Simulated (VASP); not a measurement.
Output of a VASP run:

**OSZICAR**
```
...
DAV:   5    -0.139660880079E+02   -0.12705E-02   -0.12704E-02   508   0.897E-01    0.442E+00
DAV:   6    -0.134889665523E+02    0.47712E+00   -0.67857E-01   448   0.381E+00    0.276E+00
DAV:   7    -0.133927848804E+02    0.96182E-01   -0.50385E-01   492   0.346E+00    0.105E+00
DAV:   8    -0.133945596322E+02   -0.17748E-02   -0.25731E-02   440   0.102E+00    0.513E-02
DAV:   9    -0.133946763318E+02   -0.11670E-03   -0.63261E-04   504   0.191E-01    0.320E-02
DAV:  10    -0.133948624027E+02   -0.18607E-03   -0.28517E-04   448   0.105E-01    0.981E-03
DAV:  11    -0.133948954910E+02   -0.33088E-04   -0.57450E-05   452   0.460E-02    0.954E-03
DAV:  12    -0.133948999871E+02   -0.44961E-05   -0.11011E-05   476   0.199E-02    0.634E-03
DAV:  13    -0.133949012778E+02   -0.12907E-05   -0.21616E-06   452   0.874E-03    0.853E-04
DAV:  14    -0.133949013784E+02   -0.10060E-06   -0.64423E-07   464   0.462E-03    0.379E-04
DAV:  15    -0.133949014766E+02   -0.98233E-07   -0.39452E-08   344   0.134E-03
   1 F= -.13394901E+02 E0= -.13394894E+02  d E =-.133949E+02
       N       E                     dE             d eps       ncg     rms          rms(c)
DAV:   1    -0.133952167104E+02   -0.31533E-03   -0.30149E-03   488   0.301E-01    0.300E-02
DAV:   2    -0.133951689009E+02    0.47809E-04   -0.12369E-04   468   0.723E-02    0.175E-02
DAV:   3    -0.133951439134E+02    0.24988E-04   -0.58035E-05   508   0.397E-02    0.293E-03
DAV:   4    -0.133951436946E+02    0.21876E-06   -0.51654E-06   444   0.137E-02    0.120E-03
DAV:   5    -0.133951437424E+02   -0.47750E-07   -0.31426E-07   472   0.358E-03
   2 F= -.13395144E+02 E0= -.13395139E+02  d E =-.242266E-03
       N       E                     dE             d eps       ncg     rms          rms(c)
DAV:   1    -0.133954247437E+02   -0.28105E-03   -0.61928E-03   476   0.432E-01    0.431E-02
DAV:   2    -0.133953253988E+02    0.99345E-04   -0.25433E-04   464   0.104E-01    0.252E-02
DAV:   3    -0.133952736369E+02    0.51762E-04   -0.12049E-04   492   0.572E-02    0.421E-03
DAV:   4    -0.133952732211E+02    0.41584E-06   -0.10678E-05   456   0.196E-02    0.172E-03
DAV:   5    -0.133952733216E+02   -0.10056E-06   -0.65387E-07   492   0.515E-03    0.121E-03
DAV:   6    -0.133952733796E+02   -0.57959E-07   -0.13377E-07   288   0.235E-03
   3 F= -.13395273E+02 E0= -.13395270E+02  d E =-.371903E-03
       N       E                     dE             d eps       ncg     rms          rms(c)
DAV:   1    -0.133953485725E+02   -0.75251E-04   -0.27215E-04   412   0.119E-01    0.396E-03
DAV:   2    -0.133953494307E+02   -0.85821E-06   -0.70281E-06   496   0.186E-02    0.181E-03
DAV:   3    -0.133953495469E+02   -0.11619E-06   -0.21009E-07   364   0.380E-03    0.963E-04
DAV:   4    -0.133953495835E+02   -0.36513E-07   -0.87467E-08   256   0.255E-03
   4 F= -.13395350E+02 E0= -.13395347E+02  d E =-.762039E-04
       N       E                     dE             d eps       ncg     rms          rms(c)
DAV:   1    -0.133954270199E+02   -0.77473E-04   -0.21308E-03   408   0.333E-01    0.110E-02
DAV:   2    -0.133954343025E+02   -0.72826E-05   -0.54646E-05   496   0.521E-02    0.507E-03
DAV:   3    -0.133954356037E+02   -0.13012E-05   -0.17879E-06   444   0.106E-02    0.273E-03
DAV:   4    -0.133954361430E+02   -0.53924E-06   -0.49556E-07   444   0.559E-03    0.669E-04
DAV:   5    -0.133954361628E+02   -0.19792E-07   -0.55143E-08   236   0.177E-03
   5 F= -.13395436E+02 E0= -.13395434E+02  d E =-.162783E-03
```

**OUTCAR**
```
------------------------ aborting loop because EDIFF is reached ----------------------------------------
  FORCE on cell =-STRESS in cart. coord.  units (eV):
  Direction    XX          YY          ZZ          XY          YZ          ZX
  --------------------------------------------------------------------------------------
  Total       -0.0750899     -0.0750899     -0.0754260      0.0000000     -0.0000000     -0.0000000
  in kB       -0.8770769     -0.8770770     -0.8810026      0.0000000     -0.0000000     -0.0000000
  external PRESSURE =      -0.8783855 kB  Pullay stress =       0.0000000 kB
  volume of cell :      137.17
      direct lattice vectors                 reciprocal lattice vectors
     2.321058095 -4.020190713 -0.000000000     0.215418994 -0.124372209  0.000000000
     2.321058095  4.020190713 -0.000000000     0.215418994  0.124372209 -0.000000000
    -0.000000000  0.000000000  7.350072124     0.000000000 -0.000000000  0.136053087
 POSITION                                       TOTAL-FORCE (eV/Angst)
 -----------------------------------------------------------------------------------
     -0.00000      0.00000      7.35007         0.000000     -0.000000      0.000000
      2.32106      1.34007      4.64863        -0.000000     -0.000000      0.000124
      2.32106     -1.34007      2.70144        -0.000000     -0.000000     -0.000124
      2.32106      1.34007      1.66671         0.000000     -0.000000     -0.002149
      2.32106     -1.34007      5.68336        -0.000000      0.000000      0.002149
 -----------------------------------------------------------------------------------
    total drift:                                0.000000      0.000000     -0.000000
  FREE ENERGIE OF THE ION-ELECTRON SYSTEM (eV)
  ---------------------------------------------------
  free  energy   TOTEN  =       -13.3954361628 eV

  energy  without entropy=      -13.3954323651  energy(sigma->0) =      -13.39543426

 reached required accuracy - stopping structural energy minimisation
```
(Selected blocks of OUTCAR.)

POSCAR:
```
Mg3Sb2
1
    2.3248014555    -4.0266744065     0.0000000000
    2.3248014555     4.0266744065     0.0000000000
    0.0000000000     0.0000000000     7.3264212236
Mg Sb
3 2
Direct
  0.0000000000   0.0000000000   0.0000000000
  0.3333330000   0.6666670000   0.6337663367
  0.6666670000   0.3333330000   0.3662336633
  0.3333330000   0.6666670000   0.2269570695
  0.6666670000   0.3333330000   0.7730429305
```

### Question
Reconstruct the remaining input files.

### Answer
One answer among several that fit: the input of the run itself, RPBE GGA, plane waves, VASP's PBE PAW potentials (set 64).

File KPOINTS:
```
kpoints
0
Gamma
6 6 3
```

**INCAR**
```
ALGO  =  Normal
EDIFF  =  1E-7
EDIFFG  =  -0.01
ENCUT  =  520
GGA  =  RP
IBRION  =  2
ISIF  =  4
ISMEAR  =  0
LASPH  =  T
LCHARG  =  F
LMAXMIX  =  4
LREAL  =  F
LWAVE  =  F
NELM  =  100
NSW  =  30
PREC  =  Accurate
SIGMA  =  0.05
SYSTEM  =  Mg3Sb2
```

POTCAR, in this order: Mg Sb (PBE.64 set). Program: vasp_std.

The compound is Mg3Sb2 in the a-la2o3 structure. This run relaxes it. Symmetry was kept, so distortions that lower it aren't found.
